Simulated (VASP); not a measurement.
# CoW (R-3m) in VASP: a series of runs

Runs on CoW. Level: PBE. Tasks: single point.

All numbers are computed with VASP 6.6.1; they aren't measurements. Logs are shortened: lines on timing, memory, paths and dates and some standing lists are left out, and cuts for length are marked.

## 1. The crystal as given

Symmetry: R-3m, No. 166, trigonal system. The conventional cell has a = 2.702 Å, b = 2.702 Å, c = 12.872 Å, α = 90.00°, β = 90.00°, γ = 120.00°. Around Co (site symmetry -3m) lie 6 W at 2.65 Å and 6 Co at 2.70 Å. Around W (site symmetry -3m) lie 6 Co at 2.65 Å and 6 W at 2.70 Å.

The cell was built by a generator and needn't be a form met in nature.

## 2. Single point, PBE

Contents of INCAR:

```
  PREC = Accurate
  ENCUT = 520
  EDIFF = 1E-6
  ISMEAR = 0
  SIGMA = 0.1
  LREAL = F
  LASPH = T
  NELM = 100
  ALGO = Normal
  ISIF = 2
  LWAVE = F
  LCHARG = T
  GGA = PE
  LELF = T
  LVHAR = T
  NBANDS = 18
```

Contents of KPOINTS:

```
Automatic mesh
0
Gamma
  24 24 24
```

Contents of POSCAR:

```
CoW
1.0
    1.3511149609      0.7800665864      4.2907508093
   -1.3511149609      0.7800665864      4.2907508093
    0.0000000000     -1.5601331727      4.2907508093
Co W
1 1
Direct
    0.0000000000      0.0000000000      0.0000000000
    0.5000000000      0.5000000000      0.5000000000
```

Potentials or basis: VASP PAW PBE potentials, release 64 (Co, W_sv).

Command:

```bash
> cat potpaw_PBE.64/Co/POTCAR potpaw_PBE.64/W_sv/POTCAR > POTCAR
> mpirun -np 1 vasp_std > vasp.out
```

OUTCAR:

```text
PREC = Accurate
   ENCUT = 520
   EDIFF = 1E-6
   ISMEAR = 0
   LREAL = F
   LASPH = T
   NELM = 100
   ISIF = 2
   GGA = PE

 ion  position               nearest neighbor table
   1  0.000  0.000  0.000-   2 2.65   2 2.65   2 2.65   2 2.65   2 2.65   2 2.65
   2  0.500  0.500  0.500-   1 2.65   1 2.65   1 2.65   1 2.65   1 2.65   1 2.65

  LATTYP: Found a trigonal (rhomboedric) cell.
 ALAT       =     4.5655840836
 COS(alpha) =     0.8248452536

  Lattice vectors:

 A1 = (   1.3511149609,   0.7800665864,   4.2907508093)
 A2 = (  -1.3511149609,   0.7800665864,   4.2907508093)
 A3 = (   0.0000000000,  -1.5601331727,   4.2907508093)

Analysis of symmetry for initial positions (statically):
=====================================================================
 Subroutine PRICEL returns:
 Original cell was already a primitive cell.

 Routine SETGRP: Setting up the symmetry group for a
 trigonal (rhombohedral) supercell.

 Subroutine GETGRP returns: Found 12 space group operations
 (whereof 12 operations were pure point group operations)
 out of a pool of 12 trial point group operations.

The static configuration has the point symmetry D_3d.

Analysis of symmetry for dynamics (positions and initial velocities):
=====================================================================
 Subroutine PRICEL returns:
 Original cell was already a primitive cell.

 Routine SETGRP: Setting up the symmetry group for a
 trigonal (rhombohedral) supercell.

 Subroutine GETGRP returns: Found 12 space group operations
 (whereof 12 operations were pure point group operations)
 out of a pool of 12 trial point group operations.

The dynamic configuration has the point symmetry D_3d.

 Subroutine INISYM returns: Found 12 space group operations
 (whereof 12 operations are pure point group operations),
 and found     1 'primitive' translations

----------------------------------------------------------------------------------------

                                     Primitive cell

  volume of cell :      27.1337

  direct lattice vectors                    reciprocal lattice vectors
     1.351114961  0.780066586  4.290750809     0.370064735  0.213656974  0.077686481
    -1.351114961  0.780066586  4.290750809    -0.370064735  0.213656974  0.077686481
     0.000000000 -1.560133173  4.290750809     0.000000000 -0.427313949  0.077686481

  length of vectors
     4.565584084  4.565584084  4.565584084     0.434318317  0.434318317  0.434318317

  position of ions in fractional coordinates (direct lattice)
     0.000000000  0.000000000  0.000000000
     0.500000000  0.500000000  0.500000000

  ion indices of the primitive-cell ions
   primitive index   ion index
                 1           1
                 2           2

----------------------------------------------------------------------------------------

 KPOINTS: Automatic mesh

Automatic generation of k-mesh.
 Grid dimensions read from file:
 generate k-points for:   24   24   24

 Generating k-lattice:

  Cartesian coordinates                     Fractional coordinates (reciprocal lattice)
     0.015419364  0.008902374  0.003236937     0.041666667 -0.000000000  0.000000000
    -0.015419364  0.008902374  0.003236937    -0.000000000  0.041666667  0.000000000
     0.000000000 -0.017804748  0.003236937     0.000000000  0.000000000  0.041666667

  Length of vectors
     0.018096597  0.018096597  0.018096597

  Shift w.r.t. Gamma in fractional coordinates (k-lattice)
     0.000000000  0.000000000  0.000000000

 Subroutine IBZKPT returns following result:
 ===========================================

 Found   1313 irreducible k-points:

 Following reciprocal coordinates:
            Coordinates               Weight
  0.000000  0.000000  0.000000      1.000000
  0.041667  0.000000 -0.000000      6.000000
  0.083333  0.000000  0.000000      6.000000
  0.125000 -0.000000 -0.000000      6.000000
  0.166667 -0.000000  0.000000      6.000000
  0.208333  0.000000  0.000000      6.000000
[... 16 lines left out ...]
  0.416667  0.041667  0.000000     12.000000
  0.458333  0.041667  0.000000     12.000000
 [... further k-points ...]
   k-points           NKPTS =   1313   k-points in BZ     NKDIM =   1313   number of bands    NBANDS=     18
   number of dos      NEDOS =    301   number of ions     NIONS =      2
   total plane-waves  NPLWV =  46656
   dimension x,y,z NGX =    36 NGY =   36 NGZ =   36
   dimension x,y,z NGXF=    72 NGYF=   72 NGZF=   72
   ions per type =               1   1
   NGX,Y,Z   is equivalent  to a cutoff of  13.11, 13.11, 13.11 a.u.
   NGXF,Y,Z  is equivalent  to a cutoff of  26.22, 26.22, 26.22 a.u.
 SYSTEM =  unknown system
   PREC   = accura    normal or accurate (medium, high low for compatibility)
   ISTART =      0    job   : 0-new  1-cont  2-samecut
   ICHARG =      2    charge: 1-file 2-atom 10-const
   ISPIN  =      1    spin polarized calculation?
   LNONCOLLINEAR =      F non collinear calculations
   LSORBIT =      F    spin-orbit coupling
   LASPH  =      T    aspherical Exc in radial PAW
   ENCUT  =  520.0 eV  38.22 Ry    6.18 a.u.   8.49  8.49  8.49*2*pi/ulx,y,z
   NELM   =    100;   NELMIN=  2; NELMDL= -5     # of ELM steps
   EDIFF  = 0.1E-05   stopping-criterion for ELM
   LREAL  =      F    real-space projection
   EDIFFG = 0.1E-04   stopping-criterion for IOM
   NSW    =      0    number of steps for IOM
   IBRION =     -1    ionic relax: 0-MD 1-quasi-New 2-CG
   NFREE  =      0    steps in history (QN), initial steepest desc. (CG)
   ISIF   =      2    stress and relaxation
   ISYM   =      2    0-nonsym 1-usesym 2-fastsym
   POTIM  = 0.5000    time-step for ionic-motion
   TEBEG  =    0.0;   TEEND  =   0.0 temperature during run
   PSTRESS=    0.0 pullay stress
   NELECT =      23.0000    total number of electrons
   NUPDOWN=      -1.0000    fix difference up-down
   EMIN   =  10.00;   EMAX   =-10.00  energy-range for DOS
   EFERMI =   0.00;   METHOD = LEGACY
   ISMEAR =     0;   SIGMA  =   0.10  broadening in eV -4-tet -1-fermi 0-gaus
   EFERMI_NEDOS =   21; number of points for ismear=-14 and -15
   IALGO  =     38    algorithm
   IMIX   =      4    mixing-type and parameters
     AMIX     =   0.40;   BMIX     =  1.00
     AMIX_MAG =   1.60;   BMIX_MAG =  1.00
  volume/ion in A,a.u.               =      13.57        91.55
  Fermi-wavevector in a.u.,A,eV,Ry     =   1.549344  2.927836 32.660346  2.400468
  Thomas-Fermi vector in A             =   2.654165
   LORBIT       =      0    0 simple, 1 ext, 2 COOP (PROOUT), +10 PAW based schemes
   GGA     = PE    functional components
   LHFCALC =     F    Hartree Fock is set to
   AEXX    =    0.0000 exact exchange contribution
   IVDW    =     0    specifies the selected vdW correction
   LEPSILON=     F    determine dielectric tensor
   LRPA    =     F    only Hartree local field effects (RPA)
 non-spin polarized calculation
 Gauss-broadening in eV      SIGMA  =   0.10
  energy-cutoff  :      520.00
  volume of cell :       27.13
 maximum number of plane-waves:       745
 NGX is ok and might be reduce to    36
   NGX = 17   NGY = 17   NGZ = 17

 number of electron      22.9999999 magnetization

 Free energy of the ion-electron system (eV)
  ---------------------------------------------------
  ext. energy  EPLUGINS =         0.00000000
  ---------------------------------------------------
  free energy    TOTEN  =       -19.39817214 eV

  energy without entropy =      -19.38538065  energy(sigma->0) =      -19.39177640

 E-fermi :  10.4042     XC(G=0): -13.4261

 val. band max:       10.4029661659   @ k =   0.2500   0.1250   0.0833
 cond. band min:      10.4048384887   @ k =  -0.4167   0.5000   0.2083
 fundamental gap:      0.0018723228
 Fermi energy:        10.4041895199

 k-point     1 :       0.0000    0.0000    0.0000
  band No.  band energies     occupation
      1     -63.3931      2.00000
      2     -27.7314      2.00000
      3     -26.8661      2.00000
      4     -26.8661      2.00000
      5       1.4485      2.00000
      6       5.2230      2.00000
[... 10 lines left out ...]
     17      19.9389      0.00000
     18      24.2806      0.00000

 k-point     2 :       0.0417    0.0000   -0.0000
  band No.  band energies     occupation
      1     -63.3908      2.00000
      2     -27.7278      2.00000
      3     -26.8928      2.00000
      4     -26.8720      2.00000
      5       1.5224      2.00000
      6       5.2826      2.00000
[... 10 lines left out ...]
     17      19.9370      0.00000
     18      24.4710      0.00000

 k-point     3 :       0.0833    0.0000    0.0000
  band No.  band energies     occupation
      1     -63.3838      2.00000
      2     -27.7171      2.00000
      3     -26.9706      2.00000
      4     -26.8895      2.00000
      5       1.7395      2.00000
      6       5.4574      2.00000
[... 10 lines left out ...]
     17      19.9386      0.00000
     18      25.0112      0.00000

 k-point     4 :       0.1250   -0.0000   -0.0000
  band No.  band energies     occupation
      1     -63.3727      2.00000
      2     -27.7001      2.00000
      3     -27.0929      2.00000
      4     -26.9172      2.00000
      5       2.0866      2.00000
      6       5.7333      2.00000
[... 10 lines left out ...]
     17      19.9654      0.00000
     18      25.7672      0.00000

 k-point     5 :       0.1667   -0.0000    0.0000
  band No.  band energies     occupation
      1     -63.3581      2.00000
      2     -27.6778      2.00000
      3     -27.2497      2.00000
      4     -26.9530      2.00000
      5       2.5423      2.00000
      6       6.0787      2.00000
[... 10 lines left out ...]
     17      20.0511      0.00000
     18      25.6967      0.00000

 k-point     6 :       0.2083    0.0000    0.0000
  band No.  band energies     occupation
      1     -63.3412      2.00000
      2     -27.6518      2.00000
      3     -27.4288      2.00000
      4     -26.9945      2.00000
      5       3.0781      2.00000
      6       6.4268      2.00000
[... 10 lines left out ...]
     17      20.2317      0.00000
     18      24.4815      0.00000

 k-point     7 :       0.2500   -0.0000   -0.0000
  band No.  band energies     occupation
      1     -63.3229      2.00000
      2     -27.6239      2.00000
      3     -27.6168      2.00000
      4     -27.0386      2.00000
      5       3.6572      2.00000
      6       6.6609      2.00000
[... 10 lines left out ...]
     17      20.5146      0.00000
     18      23.1967      0.00000

 k-point     8 :       0.2917    0.0000    0.0000
  band No.  band energies     occupation
      1     -63.3047      2.00000
      2     -27.8013      2.00000
      3     -27.5954      2.00000
      4     -27.0824      2.00000
      5       4.2282      2.00000
      6       6.7057      2.00000
[... 10 lines left out ...]
     17      20.7778      0.00000
     18      22.0865      0.00000
[... 229 lines left out ...]
     17      20.6380      0.00000
     18      23.7427      0.00000

 k-point    20 :       0.2917    0.0417    0.0000
  band No.  band energies     occupation
      1     -63.3126      2.00000
      2     -27.7138      2.00000
      3     -27.6080      2.00000
      4     -27.0722      2.00000
      5       4.0326      2.00000
      6       6.7731      2.00000
[... 10 lines left out ...]
     17      21.0079      0.00000
     18      22.4637      0.00000

 k-point    21 :       0.3333    0.0417   -0.0000
  band No.  band energies     occupation
      1     -63.2949      2.00000
      2     -27.8881      2.00000
      3     -27.5806      2.00000
      4     -27.1162      2.00000
      5       4.5772      2.00000
      6       6.7303      2.00000
[... 10 lines left out ...]
     17      20.8995      0.00000
     18      21.8030      0.00000

 k-point    22 :       0.3750    0.0417    0.0000
  band No.  band energies     occupation
      1     -63.2790      2.00000
      2     -28.0417      2.00000
      3     -27.5558      2.00000
      4     -27.1554      2.00000
      5       4.9902      2.00000
      6       6.6609      2.00000
[... 10 lines left out ...]
     17      19.9422      0.00000
     18      22.1170      0.00000

 k-point    23 :       0.4167    0.0417    0.0000
  band No.  band energies     occupation
      1     -63.2660      2.00000
      2     -28.1653      2.00000
      3     -27.5355      2.00000
      4     -27.1872      2.00000
      5       5.2025      2.00000
      6       6.6212      2.00000
[... 10 lines left out ...]
     17      19.0849      0.00000
     18      22.4557      0.00000

 k-point    24 :       0.4583    0.0417    0.0000
  band No.  band energies     occupation
      1     -63.2568      2.00000
      2     -28.2517      2.00000
      3     -27.5211      2.00000
      4     -27.2096      2.00000
      5       5.2583      2.00000
      6       6.5816      2.00000
[... 10 lines left out ...]
     17      18.4846      0.00000
     18      22.7108      0.00000

 [... further k-points ...]
[... 5 lines left out ...]
  --------------------------------------------------------------------------------------
  -------------------------------------------------------------------------------------
  Total        0.0579684      0.0579684     -0.0511756      0.0000000     -0.0000000      0.0000000
  in kB        3.4228952      3.4228952     -3.0217960      0.0000000     -0.0000000      0.0000000
  external PRESSURE =       1.2746648 kB  Pullay stress =       0.0000000 kB

 VOLUME and BASIS-vectors are now :
 -----------------------------------------------------------------------------
  energy-cutoff  :      520.00
  volume of cell :       27.13
      direct lattice vectors                 reciprocal lattice vectors
     1.351114961  0.780066586  4.290750809     0.370064735  0.213656974  0.077686481
    -1.351114961  0.780066586  4.290750809    -0.370064735  0.213656974  0.077686481
     0.000000000 -1.560133173  4.290750809     0.000000000 -0.427313949  0.077686481

 POSITION                                       TOTAL-FORCE (eV/Angst)
 -----------------------------------------------------------------------------------
      0.00000      0.00000      0.00000        -0.000000      0.000000      0.000000
      0.00000      0.00000      6.43613         0.000000     -0.000000     -0.000000
 -----------------------------------------------------------------------------------
    total drift:                                0.000000     -0.000000      0.000000

  FREE ENERGIE OF THE ION-ELECTRON SYSTEM (eV)
  ---------------------------------------------------
  free  energy   TOTEN  =       -19.3981721397 eV

  energy  without entropy=      -19.3853806541  energy(sigma->0) =      -19.39177640
```

It took 28 min on 1 thread of Intel Xeon Platinum 8259CL at 2.50GHz (Skylake/Cascade Lake), shared host; peak memory 0.78 GiB.

Results:

```
Free energy            : -19.3982 eV
Pressure               : 0.1 GPa
Band gap on the k mesh : none (metal or under the smearing width)
```

Stress tensor (GPa, compression positive):
```
 0.34  0.00  0.00
 0.00  0.34  0.00
 0.00  0.00 -0.30
```

[end of part 1 of 2]
